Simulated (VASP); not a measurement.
These are RPBE GGA, VASP's PBE PAW potentials (set 64) (plane waves; VASP) values and carry that method's errors.

Input for VASP

**POSCAR**
```
CuZn
1
    3.0351926661     0.0000000000     0.0000000000
    0.0000000000     3.0351926661     0.0000000000
    0.0000000000     0.0000000000     3.0351926661
Zn Cu
1 1
Direct
  0.5000000000   0.5000000000   0.5000000000
  0.0000000000   0.0000000000   0.0000000000
```

**KPOINTS**
```
K-points
0
gamma
 12 12 12
0 0 0
```

### INCAR
```
! general
SYSTEM   =  CuZn
PREC     =  Accurate
ENCUT    =  520
LREAL    =  F
LASPH    =  T

! electronic loop
EDIFF    =  1E-7
NELM     =  100
ALGO     =  Normal
LMAXMIX  =  4

! smearing
ISMEAR   =  1
SIGMA    =  0.1

! functional
GGA      =  RP

! ions
ISIF     =  2

! output
LWAVE    =  F
LCHARG   =  F
```

POTCAR, in this order: Zn Cu (PBE.64 set). Program: vasp_std.

Task: Estimate the energy per atom (σ→0), pressure, band gap (on the k-mesh).

Result: 
| Item | Value |
|---|---|
| energy per atom (σ→0) | -2.078 eV/atom |
| band gap (on the k-mesh) | none (metal, semimetal or under 0.01 eV) |
| pressure | -2.57 GPa |

OSZICAR:
```
...
DAV:   8    -0.416487926403E+01   -0.66512E-02   -0.18661E-01  3540   0.645E+00    0.116E+00
DAV:   9    -0.415689540965E+01    0.79839E-02   -0.29392E-02  2851   0.435E+00    0.696E-02
DAV:  10    -0.415695655504E+01   -0.61145E-04   -0.10898E-03  3846   0.769E-01    0.336E-02
DAV:  11    -0.415694685172E+01    0.97033E-05   -0.96162E-05  3370   0.259E-01    0.134E-02
DAV:  12    -0.415694559923E+01    0.12525E-05   -0.39135E-06  3871   0.359E-02    0.343E-03
DAV:  13    -0.415694545628E+01    0.14296E-06   -0.45064E-07  3021   0.187E-02    0.157E-03
DAV:  14    -0.415694549888E+01   -0.42609E-07   -0.29812E-08  1645   0.445E-03
   1 F= -.41569455E+01 E0= -.41569185E+01  d E =-.809411E-04
```

The compound is CuZn in the CsCl type structure. This cell is one point of a volume scan, at 1.03 of the reference volume. The electron count is odd and the run is not spin-polarised, which forces a metal.
